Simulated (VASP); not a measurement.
# ScBr2 (H1 sheet) in VASP: notebook

Runs on ScBr2 (H1 sheet). Level: r2SCAN. Tasks: single point.

All numbers are computed with VASP 6.6.1; they aren't measurements. Logs are shortened: lines on timing, memory, paths and dates and some standing lists are left out, and cuts for length are marked.

### 1 The slab as given

The cell holds a slab with vacuum, 3 atoms: a = 3.683 Å, b = 3.683 Å, c = 19.444 Å, α = 90.00°, β = 90.00°, γ = 120.00°.

### 2 Single point, r2SCAN

Input file POSCAR:

```
ScBr2
1.0
    3.6831267925      0.0000000000      0.0000000000
   -1.8415633962      3.1896813676      0.0000000000
    0.0000000000      0.0000000000     19.4439000000
Sc Br
1 2
Direct
    0.0000000000      0.0000000000      0.5000000000
    0.3333333333      0.6666666667      0.5885597664
    0.3333333333      0.6666666667      0.4114402336
```

Input file INCAR.step1:

```
SYSTEM = ScBr2
  ALGO = Normal
  DIPOL = 0.5 0.5 0.500
  EDIFF = 1E-4
  ENCUT = 520
  GGA = PE
  IDIPOL = 3
  ISMEAR = -1
  LASPH = .True.
  LCHARG = .False.
  LDIPOL = .True.
  LREAL = .False.
  LWAVE = .True.
  NBANDS = 20
  NELM = 100
  PREC = Accurate
  SIGMA = 0.03
```

Input file INCAR.step2:

```
SYSTEM = ScBr2
  ALGO = Normal
  DIPOL = 0.5 0.5 0.500
  EDIFF = 1E-6
  ENCUT = 520
  IDIPOL = 3
  ISIF = 2
  ISMEAR = -1
  ISTART = 1
  LASPH = .True.
  LCHARG = .False.
  LDIPOL = .True.
  LMIXTAU = .True.
  LREAL = .False.
  LWAVE = .False.
  METAGGA = R2SCAN
  NBANDS = 20
  NELM = 100
  PREC = Accurate
  SIGMA = 0.03
```

Input file KPOINTS:

```
k-points
0
Gamma
  12 12 1
  0 0 0
```

Potentials or basis: VASP PAW PBE potentials, release 64 (Sc_sv, Br).

Started as:

```console
> cat potpaw_PBE.64/Sc_sv/POTCAR potpaw_PBE.64/Br/POTCAR > POTCAR
> cp INCAR.step1 INCAR
> mpirun -np 1 vasp_std > vasp.out
> cp INCAR.step2 INCAR
> mpirun -np 1 vasp_std > vasp.out
```

OUTCAR:

```text
SYSTEM = ScBr2
   EDIFF = 1E-6
   ENCUT = 520
   ISIF = 2
   ISMEAR = -1
   ISTART = 1
   LASPH = .True.
   LREAL = .False.
   METAGGA = R2SCAN
   NELM = 100
   PREC = Accurate

 ion  position               nearest neighbor table
   1  0.000  0.000  0.500-   2 2.74   3 2.74   2 2.74   3 2.74   2 2.74   3 2.74
   2  0.333  0.667  0.589-   1 2.74   1 2.74   1 2.74
   3  0.333  0.667  0.411-   1 2.74   1 2.74   1 2.74

  LATTYP: Found a hexagonal cell.
 ALAT       =     3.6831267925
 C/A-ratio  =     5.2791829050

  Lattice vectors:

 A1 = (   3.6831267925,   0.0000000000,   0.0000000000)
 A2 = (  -1.8415633962,   3.1896813676,   0.0000000000)
 A3 = (   0.0000000000,   0.0000000000,  19.4439000000)

Analysis of symmetry for initial positions (statically):
=====================================================================
 Subroutine PRICEL returns:
 Original cell was already a primitive cell.

 Routine SETGRP: Setting up the symmetry group for a
 hexagonal supercell.

 Subroutine GETGRP returns: Found 12 space group operations
 (whereof 12 operations were pure point group operations)
 out of a pool of 24 trial point group operations.

The static configuration has the point symmetry D_3h.

Analysis of symmetry for dynamics (positions and initial velocities):
=====================================================================
 Subroutine PRICEL returns:
 Original cell was already a primitive cell.

 Routine SETGRP: Setting up the symmetry group for a
 hexagonal supercell.

 Subroutine GETGRP returns: Found 12 space group operations
 (whereof 12 operations were pure point group operations)
 out of a pool of 24 trial point group operations.

The dynamic configuration has the point symmetry D_3h.

 Subroutine INISYM returns: Found 12 space group operations
 (whereof 12 operations are pure point group operations),
 and found     1 'primitive' translations

----------------------------------------------------------------------------------------

                                     Primitive cell

  volume of cell :     228.4270

  direct lattice vectors                    reciprocal lattice vectors
     3.683126792  0.000000000  0.000000000     0.271508437  0.156755469  0.000000000
    -1.841563396  3.189681368  0.000000000     0.000000000  0.313510939  0.000000000
     0.000000000  0.000000000 19.443900000     0.000000000  0.000000000  0.051430011

  length of vectors
     3.683126792  3.683126792 19.443900000     0.313510939  0.313510939  0.051430011

  position of ions in fractional coordinates (direct lattice)
     0.000000000  0.000000000  0.500000000
     0.333333333  0.666666667  0.588559766
     0.333333333  0.666666667  0.411440234

  ion indices of the primitive-cell ions
   primitive index   ion index
                 1           1
                 2           2
                 3           3

----------------------------------------------------------------------------------------

 KPOINTS: k-points

Automatic generation of k-mesh.
 Grid dimensions read from file:
 generate k-points for:   12   12    1

 Generating k-lattice:

  Cartesian coordinates                     Fractional coordinates (reciprocal lattice)
     0.022625703  0.013062956  0.000000000     0.083333333  0.000000000  0.000000000
     0.000000000  0.026125912  0.000000000     0.000000000  0.083333333  0.000000000
     0.000000000  0.000000000  0.051430011     0.000000000  0.000000000  1.000000000

  Length of vectors
     0.026125912  0.026125912  0.051430011

  Shift w.r.t. Gamma in fractional coordinates (k-lattice)
     0.000000000  0.000000000  0.000000000

 Subroutine IBZKPT returns following result:
 ===========================================

 Found     19 irreducible k-points:

 Following reciprocal coordinates:
            Coordinates               Weight
  0.000000  0.000000  0.000000      1.000000
  0.083333  0.000000  0.000000      6.000000
  0.166667  0.000000  0.000000      6.000000
  0.250000  0.000000  0.000000      6.000000
  0.333333  0.000000  0.000000      6.000000
  0.416667  0.000000  0.000000      6.000000
[... 11 lines left out ...]
  0.333333  0.250000  0.000000     12.000000
  0.333333  0.333333  0.000000      2.000000
   k-points           NKPTS =     19   k-points in BZ     NKDIM =     19   number of bands    NBANDS=     20
   number of dos      NEDOS =    301   number of ions     NIONS =      3
   total plane-waves  NPLWV = 117600
   dimension x,y,z NGX =    28 NGY =   28 NGZ =  150
   dimension x,y,z NGXF=    56 NGYF=   56 NGZF=  300
   ions per type =               1   2
   NGX,Y,Z   is equivalent  to a cutoff of  12.64, 12.64, 12.83 a.u.
   NGXF,Y,Z  is equivalent  to a cutoff of  25.28, 25.28, 25.65 a.u.
 SYSTEM =  ScBr2
   PREC   = accura    normal or accurate (medium, high low for compatibility)
   ISTART =      1    job   : 0-new  1-cont  2-samecut
   ICHARG =      0    charge: 1-file 2-atom 10-const
   ISPIN  =      1    spin polarized calculation?
   LNONCOLLINEAR =      F non collinear calculations
   LSORBIT =      F    spin-orbit coupling
   LASPH  =      T    aspherical Exc in radial PAW
   ENCUT  =  520.0 eV  38.22 Ry    6.18 a.u.   6.85  6.85 36.15*2*pi/ulx,y,z
   NELM   =    100;   NELMIN=  2; NELMDL=  0     # of ELM steps
   EDIFF  = 0.1E-05   stopping-criterion for ELM
   LREAL  =      F    real-space projection
   EDIFFG = 0.1E-04   stopping-criterion for IOM
   NSW    =      0    number of steps for IOM
   IBRION =     -1    ionic relax: 0-MD 1-quasi-New 2-CG
   NFREE  =      0    steps in history (QN), initial steepest desc. (CG)
   ISIF   =      2    stress and relaxation
   ISYM   =      2    0-nonsym 1-usesym 2-fastsym
   POTIM  = 0.5000    time-step for ionic-motion
   TEBEG  =    0.0;   TEEND  =   0.0 temperature during run
   PSTRESS=    0.0 pullay stress
   NELECT =      25.0000    total number of electrons
   NUPDOWN=      -1.0000    fix difference up-down
   EMIN   =  10.00;   EMAX   =-10.00  energy-range for DOS
   EFERMI =   0.00;   METHOD = LEGACY
   ISMEAR =    -1;   SIGMA  =   0.03  broadening in eV -4-tet -1-fermi 0-gaus
   EFERMI_NEDOS =   21; number of points for ismear=-14 and -15
   IALGO  =     38    algorithm
   IMIX   =      4    mixing-type and parameters
     AMIX     =   0.40;   BMIX     =  1.00
     AMIX_MAG =   1.60;   BMIX_MAG =  1.00
  volume/ion in A,a.u.               =      76.14       513.83
  Fermi-wavevector in a.u.,A,eV,Ry     =   0.783079  1.479805  8.343271  0.613213
  Thomas-Fermi vector in A             =   1.886934
   LORBIT       =      0    0 simple, 1 ext, 2 COOP (PROOUT), +10 PAW based schemes
   METAGGA = R2SCAN    functional components
   LHFCALC =     F    Hartree Fock is set to
   AEXX    =    0.0000 exact exchange contribution
   IVDW    =     0    specifies the selected vdW correction
   LEPSILON=     F    determine dielectric tensor
   LRPA    =     F    only Hartree local field effects (RPA)
 non-spin polarized calculation
  energy-cutoff  :      520.00
  volume of cell :      228.43
 maximum number of plane-waves:      6186
 NGX is ok and might be reduce to    28
   NGX = 13   NGY = 13   NGZ = 73

 number of electron      24.9999997 magnetization

 dipolmoment           0.000000      0.000000      0.000000 electrons x Angstroem

 Free energy of the ion-electron system (eV)
  ---------------------------------------------------
  ext. energy  EPLUGINS =         0.00000000
  ---------------------------------------------------
  free energy    TOTEN  =       -43.00899689 eV

  energy without entropy =      -42.99554966  energy(sigma->0) =      -43.00227327

 E-fermi :  -1.2076     XC(G=0):  -3.5418

 val. band max:       -1.2175052699   @ k =   0.3333   0.1667   0.0000
 cond. band min:      -1.1941165679   @ k =   0.4167   0.1667   0.0000
 fundamental gap:      0.0233887020
 Fermi energy:        -1.2075662278

 k-point     1 :       0.0000    0.0000    0.0000
  band No.  band energies     occupation
      1     -53.8707      2.00000
      2     -31.6165      2.00000
      3     -31.4899      2.00000
      4     -31.4899      2.00000
      5     -19.0703      2.00000
      6     -18.6090      2.00000
[... 12 lines left out ...]
     19       2.7368      0.00000
     20       2.7768      0.00000

 k-point     2 :       0.0833    0.0000    0.0000
  band No.  band energies     occupation
      1     -53.8701      2.00000
      2     -31.6144      2.00000
      3     -31.4979      2.00000
      4     -31.4916      2.00000
      5     -19.0324      2.00000
      6     -18.5873      2.00000
[... 12 lines left out ...]
     19       2.8911      0.00000
     20       2.9009      0.00000

 k-point     3 :       0.1667    0.0000    0.0000
  band No.  band energies     occupation
      1     -53.8683      2.00000
      2     -31.6086      2.00000
      3     -31.5198      2.00000
      4     -31.4963      2.00000
      5     -18.9268      2.00000
      6     -18.5271      2.00000
[... 12 lines left out ...]
     19       3.2295      0.00000
     20       3.2660      0.00000

 k-point     4 :       0.2500    0.0000    0.0000
  band No.  band energies     occupation
      1     -53.8660      2.00000
      2     -31.6006      2.00000
      3     -31.5494      2.00000
      4     -31.5027      2.00000
      5     -18.7775      2.00000
      6     -18.4417      2.00000
[... 314 lines left out ...]
 k-point    18 :       0.3333    0.2500    0.0000
  band No.  band energies     occupation
      1     -53.8604      2.00000
      2     -31.5887      2.00000
      3     -31.5819      2.00000
      4     -31.5479      2.00000
      5     -18.4017      2.00000
      6     -18.2237      2.00000
[... 12 lines left out ...]
     19       4.5644      0.00000
     20       5.7786      0.00000

 k-point    19 :       0.3333    0.3333    0.0000
  band No.  band energies     occupation
      1     -53.8600      2.00000
      2     -31.5823      2.00000
      3     -31.5809      2.00000
      4     -31.5592      2.00000
      5     -18.3800      2.00000
      6     -18.2106      2.00000
[... 12 lines left out ...]
     19       4.3289      0.00000
     20       6.1997      0.00000

------------------------ aborting loop because EDIFF is reached ----------------------------------------

 vacuum level on the upper side and lower side of the slab       (xc-potential included)        -0.056        -0.056

  FORCE on cell =-STRESS in cart. coord.  units (eV):
  Direction    XX          YY          ZZ          XY          YZ          ZX
  --------------------------------------------------------------------------------------
  -------------------------------------------------------------------------------------
  Total        0.0848668      0.0848668      0.1092599      0.0000000      0.0000000      0.0000000
  in kB        0.5952526      0.5952526      0.7663447      0.0000000      0.0000000      0.0000000
  external PRESSURE =       0.6522833 kB  Pullay stress =       0.0000000 kB

 VOLUME and BASIS-vectors are now :
 -----------------------------------------------------------------------------
  energy-cutoff  :      520.00
  volume of cell :      228.43
      direct lattice vectors                 reciprocal lattice vectors
     3.683126792  0.000000000  0.000000000     0.271508437  0.156755469  0.000000000
    -1.841563396  3.189681368  0.000000000     0.000000000  0.313510939  0.000000000
     0.000000000  0.000000000 19.443900000     0.000000000  0.000000000  0.051430011

 POSITION                                       TOTAL-FORCE (eV/Angst)
 -----------------------------------------------------------------------------------
      0.00000      0.00000      9.72195         0.000000     -0.000000      0.000000
     -0.00000      2.12645     11.44390         0.000000      0.000000      0.037308
     -0.00000      2.12645      8.00000        -0.000000      0.000000     -0.037308
 -----------------------------------------------------------------------------------
    total drift:                                0.000000     -0.000000     -0.000000

  FREE ENERGIE OF THE ION-ELECTRON SYSTEM (eV)
  ---------------------------------------------------
  free  energy   TOTEN  =       -43.0089968865 eV

  energy  without entropy=      -42.9955496554  energy(sigma->0) =      -43.00227327

 vacuum level on the upper side and lower side of the slab         2.722         2.722
```

Wall time 12 min (1 thread of AMD EPYC 7R43 (Zen 3), shared host); peak memory 0.39 GiB.

What came out:

```yaml
Free_energy: -43.0090 eV
Largest_force: 0.037 eV/Å
Band_gap_on_the_k_mesh: none (metal or under the smearing width)
```

Forces on the atoms (eV/Å):
```
Sc   0.000  0.000  0.000
Br   0.000  0.000  0.037
Br   0.000  0.000 -0.037
```

Levels at points of the mesh, in eV from the Fermi level:
```csv
k point,band 10,band 11,band 12,band 13,band 14,band 15
"(0.00, 0.00, 0.00)",-4.07,-3.72,-3.72,0.54,1.48,1.48
"(0.50, 0.00, 0.00)",-4.60,-4.33,-4.28,-0.35,2.19,2.20
```

Caveat: the PAW data sets were made with another functional, which shifts forces and pressure a little; an odd number of electrons without spin polarisation forces a metal; a magnetic or distorted state may lie lower.

### 3 Single point, r2SCAN (plane stretched by 0.95, PAW files)

Input file POSCAR:

```
ScBr2
1.0
    3.4989704529      0.0000000000      0.0000000000
   -1.7494852264      3.0301972993      0.0000000000
    0.0000000000      0.0000000000     19.4439000000
Sc Br
1 2
Direct
    0.0000000000      0.0000000000      0.5000000000
    0.3333333333      0.6666666667      0.5885597664
    0.3333333333      0.6666666667      0.4114402336
```

Input file INCAR.step1:

```
SYSTEM = ScBr2
  PREC = Accurate
  ENCUT = 520
  ISMEAR = -1
  SIGMA = 0.03
  LREAL = .FALSE.
  LASPH = .TRUE.
  NELM = 100
  LDIPOL = .TRUE.
  IDIPOL = 3
  DIPOL = 0.5 0.5 0.500
  NBANDS = 20
  GGA = PE
  ALGO = Normal
  EDIFF = 1E-4
  LWAVE = .TRUE.
  LCHARG = .FALSE.
```

Input file INCAR.step2:

```
SYSTEM = ScBr2
  PREC = Accurate
  ENCUT = 520
  EDIFF = 1E-7
  ISMEAR = -1
  SIGMA = 0.03
  LREAL = .FALSE.
  LASPH = .TRUE.
  NELM = 100
  ALGO = Normal
  ISIF = 2
  LWAVE = .FALSE.
  LCHARG = .FALSE.
  LDIPOL = .TRUE.
  IDIPOL = 3
  DIPOL = 0.5 0.5 0.500
  METAGGA = R2SCAN
  LMIXTAU = .TRUE.
  NBANDS = 20
  ISTART = 1
```

Input file KPOINTS:

```
regular mesh
0
G
  12 12 1
  0 0 0
```

Potentials or basis: VASP PAW PBE potentials, release 64 (Sc_sv, Br).

Started as:

```console
> cat potpaw_PBE.64/Sc_sv/POTCAR potpaw_PBE.64/Br/POTCAR > POTCAR
> cp INCAR.step1 INCAR
> mpirun -np 1 vasp_std > vasp.out
> cp INCAR.step2 INCAR
> mpirun -np 1 vasp_std > vasp.out
```

Wall time 25 min (1 thread of AMD EPYC 7R43 (Zen 3), shared host); peak memory 0.38 GiB.

Results (log left out):

- Free energy: -42.8236 eV
- Largest force: 0.508 eV/Å
- Band gap on the k mesh: none (metal or under the smearing width)

Forces in eV/Å, atoms in the order of the input:
```
Sc   0.000  0.000  0.000
Br   0.000  0.000  0.508
Br   0.000  0.000 -0.508
```

Levels at points of the mesh, in eV from the Fermi level:
```
           k point  band 10  band 11  band 12  band 13  band 14  band 15
(0.00, 0.00, 0.00)    -3.78    -3.42    -3.42     0.42     1.76     1.76
(0.50, 0.00, 0.00)    -4.55    -4.47    -4.13    -0.45     2.67     2.69
```

Caveat: the PAW data sets were made with another functional, which shifts forces and pressure a little; an odd number of electrons without spin polarisation forces a metal; a magnetic or distorted state may lie lower.
